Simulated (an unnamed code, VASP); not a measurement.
# SnS2 in two plane-wave programs

Aim: how closely do two programs agree when they are given the same cell, functional and k mesh? The cell is taken from a series of runs on this material, whose earlier steps may have relaxed, scaled, displaced or heated it; both programs get it as it stands.

Calculated with the unnamed code; plane waves, with VASP 6.6.1 beside it; HSE06.

## 1. The starting structure

The cell holds 3 atoms: 1 Sn and 2 S. Cell: a = 3.705 Å, b = 3.705 Å, c = 29.100 Å, α = 90.0°, β = 90.0°, γ = 120.0°. Vacuum lies along c.

## 2. The unnamed code: single point, HSE06

The unnamed code runs on its PAW soft_1 files.

A single point takes one fixed geometry, so differences don't come from the geometry; what else differs is listed under the comparison.

input.yaml

```yaml
crystal:
  lattice:
    - [3.7046512483, 0.0, 0.0]
    - [-1.8523256242, 3.2083220932, 0.0]
    - [0.0, 0.0, 29.1]
  atoms:
    - { symbol: Sn, position: [0.0, 0.0, 0.5] }
    - { symbol: S, position: [0.3333333333, 0.6666666667, 0.5507355862] }
    - { symbol: S, position: [0.6666666667, 0.3333333333, 0.4492644138] }
  periodic: [true, true, false]
kpoints:
  mp_grid: { grid: [6, 6, 1] }
  band_path:
    path:
      - [0.0, 0.0, 0.0]
      - [0.5, 0.0, 0.0]
      - [0.3333333333, 0.3333333333, 0.0]
      - [0.15, 0.0, 0.0]
    npoints: 1
hamiltonian:
  xc: hse06
  pseudopotentials: { kind: paw, paw: { folder: soft_1 } }
scf:
  occupations: { method: fixed }
  n_extra_bands: 5
output:
  eigenvalues: true
```

Run with:

```
dft run input.yaml --threads 8 --pin off --max-ram 17510MiB --backend cpu --events-out ev --progress --plain --runs-dir out
```

Numbers of over 12 decimals in the logs are rounded to 6 here.

The program printed:

```text
scf.n_extra_bands = 5 over 13 filled bands (N_el = 26.0): the run solves 18 bands
Engine: dft, aarch64-unknown-linux-gnu
Pseudopotentials: kind: paw
Pseudopotential: Sn, paw, valence charge 14, recommended cutoff 420 eV (normal), soft_1/Sn.paw
Pseudopotential: S, paw, valence charge 6, recommended cutoff 420 eV (normal), soft_1/S.paw
Functional definition: HSE06
  parameter a = 0.25
  parameter omega = 0.11/bohr
  exchange = pbe_x - a*pbe_x_sr(omega) + a*exact_x_sr(omega)
  correlation = pbe_c
davidson cushion auto → on  (no smearing: the cushion is to keep the highest requested band from converging to the state above it; pin scf.eigensolver.cushion to override)
Crystal: 3 atoms, lattice volume = 345.874 Å³
Basis set: ecut = 420 eV, 6793 PW (Γ)
Bands: 18, of which v1, the nominal top of the filled ones, is band 13 counted from 1 (12 counted from 0)
Symmetry: 12 space group operations
Space group: P-3m1 (ITA 164), of the structure as read, at distance tolerance 7.0e-5 Å
k-points: 7 of 36
Non-local potential: Sn, projectors of the file, l = 0: 2, l = 1: 2, l = 2: 2, l = 3: 1
Non-local potential: S, projectors of the file, l = 0: 2, l = 1: 2, l = 2: 1
PAW form: soft (Blöchl's): semilocal exchange-correlation on the pseudo side does not see the compensation charge
PAW frozen core: Sn, regenerated for the run's functional, and the local potential with it (the file was generated under x = pbe(κ = 0.804, μ = 0.219515), c = pbe(β = 0.066725))
PAW frozen core: S, regenerated for the run's functional, and the local potential with it (the file was generated under x = pbe(κ = 0.804, μ = 0.219515), c = pbe(β = 0.066725))
PAW one-centre angular grid: Sn, 590 points (default); XC on 64 Gauss nodes
PAW one-centre angular grid: S, 110 points (default); XC on 64 Gauss nodes
Initial density: superposition of atomic densities (neutral atoms: chi_scale 0, normalization atom)
Initial wavefunctions: pseudopotential atomic-orbital guess
Functional: x = pbe(κ = 0.804, μ = 0.219515), c = pbe(β = 0.066725), warm-up for x = pbe(κ = 0.804, μ = 0.219515) + 0.25 (exact − pbe) at short range (hse, ω = 0.207870 Å⁻¹), c = pbe(β = 0.066725); HSE06 as pw.x's `hse` composes it (authors' and Libxc's form: `xc: wpbeh`)
iter 1 solved again at ethr=7.32e-3 eV; its pass at ethr=1.00e-1 eV (dr2=1.90e0 eV) is discarded
SCF iter   1: F=—  HF=-7830.052742 eV  |F-HF|=—  |Δ(HF+E_count)|=         —  Δρ=1.80e-2  dr2=1.84e0  ethr=7.32e-3  ⟨swp⟩=4.9  Hψ=748  notcnv=0
preconditioner: auto → none  [insulator: Δε(μ)=2.047 eV  Ē_g=15.962 eV  n_scr=16 (ndim 8)  ℏωp=10.2 eV  f_vac=0.761]
SCF iter   2: F=—  HF=-7829.648299 eV  |F-HF|=—  |Δ(HF+E_count)|=   4.04e-1  Δρ=8.85e-3  dr2=4.60e-1  ethr=7.06e-3  ⟨swp⟩=4.1  Hψ=372  notcnv=0  defer=1
SCF iter   3: F=—  HF=-7829.553679 eV  |F-HF|=—  |Δ(HF+E_count)|=   9.46e-2  Δρ=4.28e-3  dr2=5.82e-2  ethr=1.77e-3  ⟨swp⟩=4.1  Hψ=356  notcnv=0  defer=1
SCF iter   4: F=—  HF=-7829.548710 eV  |F-HF|=—  |Δ(HF+E_count)|=   4.97e-3  Δρ=1.81e-3  dr2=6.74e-3  ethr=2.24e-4  ⟨swp⟩=3.3  Hψ=321  notcnv=0  defer=1
iter 5 solved again at ethr=6.86e-7 eV; its pass at ethr=2.59e-5 eV (dr2=1.78e-4 eV) is discarded
SCF iter   5: F=-7829.549422 eV  HF=-7829.549473 eV  |F-HF|=5.17e-5  |Δ(HF+E_count)|=   7.63e-4  Δρ=2.18e-4  dr2=1.81e-4  ethr=6.86e-7  ⟨swp⟩=5.4  Hψ=781  notcnv=0  defer=2
SCF 1 stopped early in 5 iterations: F = -7829.549422 eV  dr2 = 1.81e-4
  greatest PAW one-centre occupation: 0.993 electrons in one spin orbital (limit 2), on the Sn atom at site 0 (counted from 0), in its partial waves of l = 2
Initial density: handed on by an earlier stage of this run
Initial wavefunctions: those handed on with the density
Functional: x = pbe(κ = 0.804, μ = 0.219515) + 0.25 (exact − pbe) at short range (hse, ω = 0.207870 Å⁻¹), c = pbe(β = 0.066725); HSE06 as pw.x's `hse` composes it (authors' and Libxc's form: `xc: wpbeh`)
Exchange kernel: α = 0.2500, screened, ω = 0.2079 Å⁻¹, Wigner–Seitz truncation, v(0) = 1046.4915 eV·Å³, q-mesh 6×6×1, nearest image of the exchange supercell L = 22.23 Å, pair-density grid 15×15×120, without the augmentation charges, whose exchange is taken in its separable form by FFT convolution over the k-point mesh (sized by the pseudopotential files, 24×24×200 at the most), smooth part of the exact exchange by density-matrix convolution
Frozen-core exchange: fock
SCF iter   1: F=—  HF=-7834.733023 eV  |F-HF|=—  |Δ(HF+E_count)|=         —  Δρ=2.39e-3  dr2=1.72e-2  ethr=6.97e-6  ⟨swp⟩=10.7  Hψ=707  notcnv=0
preconditioner: auto → none  [insulator: Δε(μ)=2.368 eV  Ē_g=11.595 eV  n_scr=16 (ndim 8)  ℏωp=8.0 eV  f_vac=0.767]
SCF iter   2: F=—  HF=-7834.727753 eV  |F-HF|=—  |Δ(HF+E_count)|=   5.27e-3  Δρ=4.84e-4  dr2=1.94e-3  ethr=6.97e-6  ⟨swp⟩=4.7  Hψ=443  notcnv=0  defer=1
SCF iter   3: F=—  HF=-7834.736612 eV  |F-HF|=—  |Δ(HF+E_count)|=   8.86e-3  Δρ=4.45e-4  dr2=4.36e-4  ethr=2.97e-6  ⟨swp⟩=4.6  Hψ=500  notcnv=0  defer=1
SCF iter   4: F=—  HF=-7834.736458 eV  |F-HF|=—  |Δ(HF+E_count)|=   1.54e-4  Δρ=3.50e-5  dr2=2.05e-5  ethr=1.52e-6  ⟨swp⟩=3.1  Hψ=317  notcnv=0  defer=1
SCF iter   5: F=-7834.736621 eV  HF=-7834.736623 eV  |F-HF|=1.91e-6  |Δ(HF+E_count)|=   1.65e-4  Δρ=4.85e-5  dr2=4.59e-6  ethr=8.64e-9  ⟨swp⟩=7.0  Hψ=613  notcnv=0  defer=9
SCF 2 stopped early in 5 iterations: F = -7834.736621 eV  dr2 = 4.59e-6
  greatest PAW one-centre occupation: 0.994 electrons in one spin orbital (limit 2), on the Sn atom at site 0 (counted from 0), in its partial waves of l = 2
hybrid outer 1: dexx = +1.018e-2 eV, tail = 3.28e-5 eV
Exchange kernel: α = 0.2500, screened, ω = 0.2079 Å⁻¹, Wigner–Seitz truncation, v(0) = 1046.4915 eV·Å³, q-mesh 6×6×1, nearest image of the exchange supercell L = 22.23 Å, pair-density grid 15×15×120, without the augmentation charges, whose exchange is taken in its separable form by FFT convolution over the k-point mesh (sized by the pseudopotential files, 24×24×200 at the most), smooth part of the exact exchange by density-matrix convolution
Frozen-core exchange: fock
SCF iter   1: F=—  HF=-7834.736334 eV  |F-HF|=—  |Δ(HF+E_count)|=         —  Δρ=1.49e-5  dr2=8.67e-7  ethr=6.31e-7  ⟨swp⟩=3.3  Hψ=300  notcnv=0
preconditioner: auto → none  [insulator: Δε(μ)=2.390 eV  Ē_g=11.604 eV  n_scr=16 (ndim 8)  ℏωp=8.0 eV  f_vac=0.768]
SCF iter   2: F=—  HF=-7834.736334 eV  |F-HF|=—  |Δ(HF+E_count)|=   7.22e-7  Δρ=7.71e-6  dr2=2.53e-7  ethr=3.01e-9  ⟨swp⟩=5.3  Hψ=513  notcnv=0  defer=1
iter 3 solved again at ethr=6.56e-11 eV; its pass at ethr=8.97e-10 eV (dr2=1.70e-8 eV) is discarded
SCF iter   3: F=-7834.736334 eV  HF=-7834.736334 eV  |F-HF|=7.91e-10  |Δ(HF+E_count)|=   5.20e-8  Δρ=2.95e-6  dr2=1.91e-8  ethr=6.56e-11  ⟨swp⟩=3.7  Hψ=613  notcnv=0  defer=2
SCF 3 converged in 3 iterations: F = -7834.736334 eV  dr2 = 1.91e-8
hybrid outer 2: dexx = +5.343e-7 eV, tail = 5.74e-8 eV, Δε = 1.26e-3 eV (about 7.85e-5 eV left of the loop's levels)
the search or the solves at the SCF's close seem to have found levels that the self-consistency loop had missed (the run counts 1). By its estimate they hold under 1e-12 electrons; where the run keeps them, the occupations were computed again with them
NSCF: frozen V_eff on 4 k-points
hybrid SCF converged: 2 outer / 8 inner (+5 warm-up), last move |dexx| = 5.34e-7 eV, tail = 5.74e-8 eV
Stability not checked: this state was not tested for a lower state beside it, because the functional holds exact exchange (a hybrid, or Hartree-Fock), whose exchange loop this test does not read (fock_operator; see scf.lower_state_search)
Free energy (F): -7834.736334 eV
Frozen-core exchange: fock
Harris-Foulkes:  -7834.736334 eV  (|F-HF|=7.91e-10)
Internal energy: -7834.736334 eV  (E = F + TS)
E sigma→0 (E₀):  -7834.736334 eV
Fermi energy:    -7.457665 eV
--- Per-component energies (eV) ---
  E_band       = -502.577015
  E_kinetic    = 376.167186
  E_local      = -32048.703608  (includes V_loc(G=0)·N_el)
  E_nonlocal   = 210.903404
  E_hartree    = 15795.177039
  E_xc         = -242.427562
  E_vxc        = -195.728667  (∫ρ·V_xc dr)
  E_exx        = -58.920884  (= α·E_x^exact, valence–valence)
  E_paw        = -5594.690991  (= ΣΔE_a)
  E_vpaw       = -317.724214  (= ΣTr[D̂ρ^β])
  E_aug_tail   = 0.000301  (compensation charges beyond the density's cutoff)
  E_ewald      = 13727.686602
  E_core_change = 0.072179  (= ΣΔE_core)
  E_smearing   = -0.000000  (= −TS)
  E_closure    = -0.000000  (closes the sum)
  Σ components = -7834.736334   (vs F -7834.736334, Δ=0.00e0)
--- Band table (eV; the first three rows and the last of 7) ---
  k-point 0: bands = [... 9 lower, -7.9938, -7.9938, -7.5689, -7.5689, -4.2622, -2.7578, -1.0037, -1.0037, ... 1 higher]
  k-point 1: bands = [... 9 lower, -8.6835, -8.5599, -8.1956, -7.4577, -3.6867, -1.8583, -0.8289, -0.3795, ... 1 higher]
  k-point 2: bands = [... 9 lower, -9.5749, -9.5198, -8.0066, -7.6105, -4.5419, -1.5391, -0.1831, 0.2902, ... 1 higher]
  k-point 6: bands = [... 9 lower, -11.2221, -10.7488, -8.1145, -8.1145, -3.8651, -0.1737, -0.1737, 1.2824, ... 1 higher]
  the weakly bound empty levels are not read free of the cell's end (exact_exchange)
```

Run time: 21 s. Hardware: 8 threads of Arm Neoverse V2, shared host; peak memory 4.3 GiB.

## 3. VASP: single point, HSE06

The same cell, functional and mesh now go to VASP, with its own data sets.

Lines of VASP's logs that name or quote its potential files are left out.

The run reads the wave functions of an earlier VASP run, which isn't shown here.

INCAR

```
SYSTEM = SnS2
PREC = Accurate
ENCUT = 400
EDIFF = 1E-06
NELM = 100
ISMEAR = 0
SIGMA = 0.01
LREAL = .FALSE.
ALGO = Normal
LHFCALC = .TRUE.
AEXX = 0.25
GGA = PE
HFSCREEN = 0.208
LASPH = .TRUE.
NBANDS = 19
PRECFOCK = Fast
LORBIT = 11
LWAVE = .FALSE.
LCHARG = .FALSE.
KPAR = 4
NCORE = 2
ISIF = 2
LDIPOL = .TRUE.
IDIPOL = 3
DIPOL = 0.5 0.5 0.5
LVHAR = .TRUE.
```

POSCAR

```
SnS2
1.0
    3.7046512483      0.0000000000      0.0000000000
   -1.8523256242      3.2083220932      0.0000000000
    0.0000000000      0.0000000000     29.1000000000
Sn S
1 2
Direct
    0.0000000000      0.0000000000      0.5000000000
    0.3333333333      0.6666666667      0.5507355862
    0.6666666667      0.3333333333      0.4492644138
```

KPOINTS

```
Automatic mesh
0
Gamma
6 6 1
0 0 0
```

Potentials, in the order of the species: Sn_d and S (PBE family, release 64).

Run with:

```
mpirun -np 8 vasp_std
```

The program printed:

```text
[banner, memory and clock lines left out]
running    8 mpi-ranks, on    1 nodes
 distrk:  each k-point on    2 cores,    4 groups
 distr:  one band on    2 cores,    1 groups

 POSCAR found type information on POSCAR SnS
 POSCAR found :  2 types and       3 ions
 LDA part: xc-table for (Slater+PW92), standard interpolation
 found WAVECAR, reading the header
 POSCAR, INCAR and KPOINTS ok, starting setup
 FFT: planning ... GRIDC
 FFT: planning ... GRID_SOFT
 FFT: planning ... GRID
 reading WAVECAR
 the WAVECAR file was read successfully
 initial charge from wavefunction
 entering main loop
       N       E                     dE             d eps       ncg     rms          rms(c)
DAV:   1    -0.161761205460E+02   -0.16176E+02   -0.50678E-01   349   0.595E+00    0.153E+00
DAV:   2    -0.161851920886E+02   -0.90715E-02   -0.40285E-02   314   0.115E+00    0.101E+00
DAV:   3    -0.161842106088E+02    0.98148E-03   -0.31158E-03   390   0.387E-01    0.647E-01
DAV:   4    -0.161839295583E+02    0.28105E-03   -0.46068E-04   371   0.154E-01    0.374E-01
DAV:   5    -0.161838414383E+02    0.88120E-04   -0.79891E-05   326   0.760E-02    0.211E-01
DAV:   6    -0.161838125922E+02    0.28846E-04   -0.27832E-05   333   0.441E-02    0.115E-01
DAV:   7    -0.161838074029E+02    0.51893E-05   -0.99362E-06   379   0.232E-02    0.649E-02
DAV:   8    -0.161838086343E+02   -0.12314E-05   -0.22601E-06   323   0.117E-02    0.385E-02
DAV:   9    -0.161838114525E+02   -0.28182E-05   -0.10015E-06   296   0.809E-03    0.226E-02
DAV:  10    -0.161838145302E+02   -0.30777E-05   -0.43472E-07   307   0.527E-03    0.134E-02
DAV:  11    -0.161838172144E+02   -0.26842E-05   -0.23555E-07   296   0.375E-03    0.779E-03
DAV:  12    -0.161838196579E+02   -0.24435E-05   -0.14639E-07   299   0.290E-03    0.471E-03
DAV:  13    -0.161838215691E+02   -0.19112E-05   -0.92203E-08   288   0.214E-03    0.292E-03
DAV:  14    -0.161838233221E+02   -0.17529E-05   -0.66276E-08   291   0.166E-03    0.191E-03
DAV:  15    -0.161838246381E+02   -0.13160E-05   -0.43796E-08   280   0.126E-03    0.132E-03
DAV:  16    -0.161838258403E+02   -0.12022E-05   -0.34613E-08   280   0.992E-04    0.967E-04
DAV:  17    -0.161838267555E+02   -0.91521E-06   -0.24264E-08   256   0.767E-04
   1 F= -.16183827E+02 E0= -.16183827E+02  d E =-.253204E-16
```

Hardware: 8 MPI ranks of AMD EPYC 7R43 (Zen 3), shared host.

OUTCAR, selected parts (step 3):

```text
ion  position               nearest neighbor table
   1  0.000  0.000  0.500-   2 2.60   3 2.60   3 2.60   2 2.60   3 2.60   2 2.60
   2  0.333  0.667  0.551-   1 2.60   1 2.60   1 2.60
   3  0.667  0.333  0.449-   1 2.60   1 2.60   1 2.60

  LATTYP: Found a hexagonal cell.
 ALAT       =     3.7046512483
 C/A-ratio  =     7.8549904025

 Subroutine GETGRP returns: Found 12 space group operations
 (whereof 12 operations were pure point group operations)

The static configuration has the point symmetry D_3d.

 Found      7 irreducible k-points:

   k-points           NKPTS =      7   k-points in BZ     NKDIM =     36   number of bands    NBANDS=     19

   dimension x,y,z NGX =    24 NGY =   24 NGZ =  192
   dimension x,y,z NGXF=    48 NGYF=   48 NGZF=  384

   ENCUT  =  400.0 eV  29.40 Ry    5.42 a.u.   6.04  6.04 47.45*2*pi/ulx,y,z

   NELECT =      26.0000    total number of electrons

 k-points in reciprocal lattice and weights: Automatic mesh
   0.00000000  0.00000000  0.00000000       0.028
   0.16666667  0.00000000  0.00000000       0.167
   0.33333333  0.00000000  0.00000000       0.167
   0.50000000  0.00000000  0.00000000       0.083
   0.16666667  0.16666667  0.00000000       0.167
   0.33333333  0.16666667  0.00000000       0.333
   0.33333333  0.33333333  0.00000000       0.056

  exchange ACFDT corr.  =         0.00000000  see jH, gK, PRB 81, 115126

 dipolmoment           0.000000      0.000000     -0.000000 electrons x Angstroem

 average (electrostatic) potential at core
       1-105.0417       2 -91.3120       3 -91.3120

 E-fermi :  -5.1494

 k-point     1 :       0.0000    0.0000    0.0000
  band No.  band energies     occupation
    ...
      9      -6.0784      2.00000
     10      -5.7388      2.00000
     11      -5.7388      2.00000
     12      -5.3166      2.00000
     13      -5.3166      2.00000
     14      -1.9928      0.00000
     15      -0.4985      0.00000
     16       1.2533      0.00000
     17       1.2534      0.00000
     18       2.0164      0.00000
    ...

 k-point     2 :       0.1667    0.0000    0.0000
  band No.  band energies     occupation
    ...
      9      -7.4275      2.00000
     10      -6.4286      2.00000
     11      -6.3077      2.00000
     12      -5.9505      2.00000
     13      -5.2053      2.00000
     14      -1.4297      0.00000
     15       0.4032      0.00000
     16       1.4299      0.00000
     17       1.8773      0.00000
     18       2.2917      0.00000
    ...

 k-point     3 :       0.3333    0.0000    0.0000
  band No.  band energies     occupation
    ...
      9      -9.1174      2.00000
     10      -7.3289      2.00000
     11      -7.2641      2.00000
     12      -5.7624      2.00000
     13      -5.3588      2.00000
     14      -2.2935      0.00000
     15       0.7257      0.00000
     16       2.0719      0.00000
     17       2.5457      0.00000
     18       3.0413      0.00000
    ...

  Total       -1.5032081     -1.5032081     -1.4685324      0.0000000      0.0000000      0.0000000
  in kB       -6.9632405     -6.9632405     -6.8026139      0.0000000      0.0000000      0.0000000
  external PRESSURE =      -6.9096983 kB  Pullay stress =       0.0000000 kB

  energy-cutoff  :      400.00
  volume of cell :      345.87
      direct lattice vectors                 reciprocal lattice vectors
     3.704651248  0.000000000  0.000000000     0.269930942  0.155844702  0.000000000
    -1.852325624  3.208322093  0.000000000     0.000000000  0.311689404  0.000000000
     0.000000000  0.000000000 29.100000000     0.000000000  0.000000000  0.034364261

 POSITION                                       TOTAL-FORCE (eV/Angst)
 -----------------------------------------------------------------------------------
      0.00000      0.00000     14.55000         0.000000      0.000000      0.000000
     -0.00000      2.13888     16.02641        -0.000000      0.000000     -0.484980
      1.85233      1.06944     13.07359        -0.000000      0.000000      0.484980
 -----------------------------------------------------------------------------------
    total drift:                                0.000000      0.000000     -0.000004

  FREE ENERGIE OF THE ION-ELECTRON SYSTEM (eV)
  ---------------------------------------------------
  free  energy   TOTEN  =       -16.1838267555 eV

  energy  without entropy=      -16.1838267555  energy(sigma->0) =      -16.18382676

 vacuum level on the upper side and lower side of the slab         2.222         2.222

 total charge
# of ion       s       p       d       tot
------------------------------------------
    1        0.999   1.016  10.141  12.156
    2        1.356   2.340   0.000   3.697
    3        1.356   2.340   0.000   3.697
--------------------------------------------------
tot          3.711   5.697  10.141  19.549

[... 3 further parts left out ...]
```

## 4. Side by side

Known differences besides the potentials themselves: exact exchange at q = 0 is treated differently, which shows on coarse meshes; VASP keeps PBE cores, the unnamed code makes them for the functional; fixed occupations in the unnamed code, narrow Gaussian smearing in VASP; the unnamed code cuts the interaction across the vacuum, VASP repeats the sheet with a dipole correction (LDIPOL); the cutoff is 420 eV in the unnamed code and 400 eV in VASP; VASP takes a coarser grid for exact exchange (PRECFOCK = Fast). Total energies have different zeros and are not compared.

Both answers:

```tsv
quantity	unnamed code	VASP	difference
gap on the k mesh (eV)	2.390	2.385	+0.004
```

A gap on the mesh is an upper bound, since the band edges may lie between its points. Where the cell holds vacuum, a pressure given here is an average over it and none of the material.

## 5. Outcome

```json
{"difference in gap on the k mesh (single point, HSE06)": "0.0043 eV"}
```

The difference in gap on the k mesh is 0.0043 eV (single point, HSE06), within the 0.08 eV picked in this series as the mark of a large difference. How closely two codes agree says nothing of how well the functional describes the real material.

[Lines on the potential files, build, host, timing and source positions are cut from VASP's logs without a mark.]

[Logs are printed without paths, hosts, clocks, repeated set-up lines and the standing remarks that a program may print on its own settings, such as how far it seeks lower states.]

[Hosts, paths, dates, database ids (printed as entryN), source tags and the programs' standing remarks are cut or masked in the printed files.]

[VASP runs that did not converge can be left out without a line of their own.]
